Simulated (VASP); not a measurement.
Li3N (alpha): the lattice constant a from VASP (plane waves, PAW) at several levels of theory. Static lattice.

```csv
level,lattice constant a (Å)
LDA,3.548
PBE,3.639
PBEsol,3.617
SCAN,3.615
r2SCAN,3.621
```

The cell of the LDA run:

```
Li3N
1.0
    1.77393    -3.07253     0.00000
    1.77393     3.07253     0.00000
    0.00000     0.00000     3.78933
Li N
3 1
Direct
  0.33333   0.66667   0.00000
  0.66667   0.33333   0.00000
  0.00000   0.00000   0.50000
  0.00000   0.00000   0.00000
```

Only levels that ran to the end are used. Left out are those held back, those with too coarse a band path, GW runs whose mesh misses a band edge, hybrids' fits of cells that aren't cubic and levels without matching references; a question may draw on a part of the rest.

The compound is Li3N in the alpha structure.
